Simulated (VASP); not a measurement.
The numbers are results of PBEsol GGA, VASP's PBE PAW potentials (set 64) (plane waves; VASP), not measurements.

VASP input:

KPOINTS:
```
K-points
0
Gamma
 7 7 7
0 0 0
```

INCAR:
```
! general
SYSTEM = Li2S
PREC   = Accurate
ENCUT  = 400
LREAL  = .FALSE.
LASPH  = .TRUE.

! electronic loop
EDIFF  = 1E-6
NELM   = 100
ALGO   = Normal

! smearing
ISMEAR = -1
SIGMA  = 0.05

! functional
GGA    = PS

! ions
ISIF   = 2

! output
LWAVE  = .FALSE.
LCHARG = .FALSE.
```

### POSCAR
```
Li2S
1
    0.0000000000     2.8608580000     2.8608580000
    2.8608580000     0.0000000000     2.8608580000
    2.8608580000     2.8608580000     0.0000000000
Li S
2 1
Direct
  0.2500000000   0.2500000000   0.2500000000
  0.7500000000   0.7500000000   0.7500000000
  0.0000000000   0.0000000000   0.0000000000
```

POTCAR, in this order: Li_sv S (PBE.64 set). Program: vasp_std.

Output of the run:

### OUTCAR
```
 ion  position               nearest neighbor table
   1  0.250  0.250  0.250-   3 2.48   3 2.48   3 2.48   3 2.48
   2  0.750  0.750  0.750-   3 2.48   3 2.48   3 2.48   3 2.48
   3  0.000  0.000  0.000-   2 2.48   2 2.48   2 2.48   1 2.48   2 2.48   1 2.48   1 2.48   1 2.48
  LATTYP: Found a face centered cubic cell.
 ALAT       =     5.7217160000
 Subroutine PRICEL returns:
 Original cell was already a primitive cell.
 Subroutine GETGRP returns: Found 48 space group operations
The static configuration has the point symmetry O_h .
The dynamic configuration has the point symmetry O_h .
 Subroutine INISYM returns: Found 48 space group operations
 Subroutine IBZKPT returns following result:
 Found     20 irreducible k-points:

 Following reciprocal coordinates:
            Coordinates               Weight
  0.000000  0.000000  0.000000      1.000000
  0.142857  0.000000  0.000000      8.000000
  0.285714  0.000000  0.000000      8.000000
  0.428571  0.000000  0.000000      8.000000
  0.142857  0.142857  0.000000      6.000000
  0.285714  0.142857  0.000000     24.000000
  0.428571  0.142857  0.000000     24.000000
 -0.428571  0.142857  0.000000     24.000000
 -0.285714  0.142857  0.000000     24.000000
 -0.142857  0.142857  0.000000     12.000000
  0.285714  0.285714  0.000000      6.000000
  0.428571  0.285714  0.000000     24.000000
 -0.428571  0.285714  0.000000     24.000000
 -0.285714  0.285714  0.000000     12.000000
  0.428571  0.428571  0.000000      6.000000
 -0.428571  0.428571  0.000000     12.000000
  0.428571  0.285714  0.142857     24.000000
 -0.428571  0.285714  0.142857     48.000000
 -0.428571  0.428571  0.142857     24.000000
 -0.285714  0.428571  0.142857     24.000000
   k-points           NKPTS =     20   k-points in BZ     NKDIM =     20   number of bands    NBANDS=     10
   number of dos      NEDOS =    301   number of ions     NIONS =      3
   total plane-waves  NPLWV =  21952
   dimension x,y,z NGX =    28 NGY =   28 NGZ =   28
   dimension x,y,z NGXF=    56 NGYF=   56 NGZF=   56
   ions per type =               2   1
   PREC   = accura    normal or accurate (medium, high low for compatibility)
   ISTART =      0    job   : 0-new  1-cont  2-samecut
   ICHARG =      2    charge: 1-file 2-atom 10-const
   ISPIN  =      1    spin polarized calculation?
   LNONCOLLINEAR =      F non collinear calculations
   LSORBIT =      F    spin-orbit coupling
   INIWAV =      1    electr: 0-lowe 1-rand  2-diag
   ENCUT  =  400.0 eV  29.40 Ry    5.42 a.u.   6.60  6.60  6.60*2*pi/ulx,y,z
   NELM   =    100;   NELMIN=  2; NELMDL= -5     # of ELM steps
   EDIFF  = 0.1E-05   stopping-criterion for ELM
   LREAL  =      F    real-space projection
   NLSPLINE    = F    spline interpolate recip. space projectors
   LMAXMIX     =    2 max onsite mixed and CHGCAR
   VOSKOWN=      0    Vosko Wilk Nusair interpolation
   EDIFFG = 0.1E-04   stopping-criterion for IOM
   NSW    =      0    number of steps for IOM
   NBLOCK =      1;   KBLOCK =      1    inner block; outer block
   IBRION =     -1    ionic relax: 0-MD 1-quasi-New 2-CG
   NFREE  =      0    steps in history (QN), initial steepest desc. (CG)
   ISIF   =      2    stress and relaxation
   ISYM   =      2    0-nonsym 1-usesym 2-fastsym
   TEIN   =    0.0    initial temperature
   TEBEG  =    0.0;   TEEND  =   0.0 temperature during run
   SMASS  =  -3.00    Nose mass-parameter (am)
   PSTRESS=    0.0 pullay stress
   NELECT =      12.0000    total number of electrons
   EFERMI =   0.00;   METHOD = LEGACY
   ISMEAR =    -1;   SIGMA  =   0.05  broadening in eV -4-tet -1-fermi 0-gaus
   IALGO  =     38    algorithm
   LDIAG  =      T    sub-space diagonalisation (order eigenvalues)
   IMIX   =      4    mixing-type and parameters
     AMIX     =   0.40;   BMIX     =  1.00
...
```

### OSZICAR
```
       N       E                     dE             d eps       ncg     rms          rms(c)
DAV:   1     0.328688151619E+02    0.32869E+02   -0.51340E+03   400   0.990E+02
DAV:   2    -0.687106459464E+01   -0.39740E+02   -0.38133E+02   480   0.174E+02
DAV:   3    -0.125512426411E+02   -0.56802E+01   -0.56669E+01   740   0.538E+01
DAV:   4    -0.127388934207E+02   -0.18765E+00   -0.18759E+00   568   0.114E+01
DAV:   5    -0.127424294718E+02   -0.35361E-02   -0.35358E-02   622   0.138E+00    0.363E+00
DAV:   6    -0.124456372604E+02    0.29679E+00   -0.63768E-01   424   0.356E+00    0.264E+00
DAV:   7    -0.124232019524E+02    0.22435E-01   -0.17561E-01   552   0.208E+00    0.151E+00
DAV:   8    -0.124277852642E+02   -0.45833E-02   -0.24724E-02   540   0.121E+00    0.466E-01
DAV:   9    -0.124273156696E+02    0.46959E-03   -0.17871E-03   526   0.253E-01    0.220E-01
DAV:  10    -0.124276379874E+02   -0.32232E-03   -0.76562E-04   440   0.179E-01    0.109E-01
DAV:  11    -0.124276295897E+02    0.83977E-05   -0.53258E-05   560   0.594E-02    0.341E-02
DAV:  12    -0.124276286988E+02    0.89091E-06   -0.44807E-06   448   0.184E-02
   1 F= -.12427629E+02 E0= -.12427629E+02  d E =-.190459E-10
```

File OUTCAR:
```
------------------------ aborting loop because EDIFF is reached ----------------------------------------
  FORCE on cell =-STRESS in cart. coord.  units (eV):
  Direction    XX          YY          ZZ          XY          YZ          ZX
  --------------------------------------------------------------------------------------
  Total       -0.9875319     -0.9875319     -0.9875319     -0.0000000      0.0000000     -0.0000000
  in kB      -33.7864687    -33.7864687    -33.7864687     -0.0000000      0.0000000     -0.0000000
  external PRESSURE =     -33.7864687 kB  Pullay stress =       0.0000000 kB
  volume of cell :       46.83
      direct lattice vectors                 reciprocal lattice vectors
     0.000000000  2.860858000  2.860858000    -0.174772743  0.174772743  0.174772743
     2.860858000  0.000000000  2.860858000     0.174772743 -0.174772743  0.174772743
     2.860858000  2.860858000  0.000000000     0.174772743  0.174772743 -0.174772743
 POSITION                                       TOTAL-FORCE (eV/Angst)
 -----------------------------------------------------------------------------------
      1.43043      1.43043      1.43043        -0.000000     -0.000000     -0.000000
      4.29129      4.29129      4.29129         0.000000      0.000000      0.000000
      0.00000      0.00000      0.00000         0.000000      0.000000     -0.000000
 -----------------------------------------------------------------------------------
    total drift:                                0.000000      0.000000      0.000000
  FREE ENERGIE OF THE ION-ELECTRON SYSTEM (eV)
  ---------------------------------------------------
  free  energy   TOTEN  =       -12.4276286988 eV

  energy  without entropy=      -12.4276286988  energy(sigma->0) =      -12.42762870
```
(Selected blocks of OUTCAR.)

At this cut-off the stress carries a Pulay error, which pulls relaxed volumes low.

The structure is a typed Li2S crystal. The cell was not relaxed at this level.
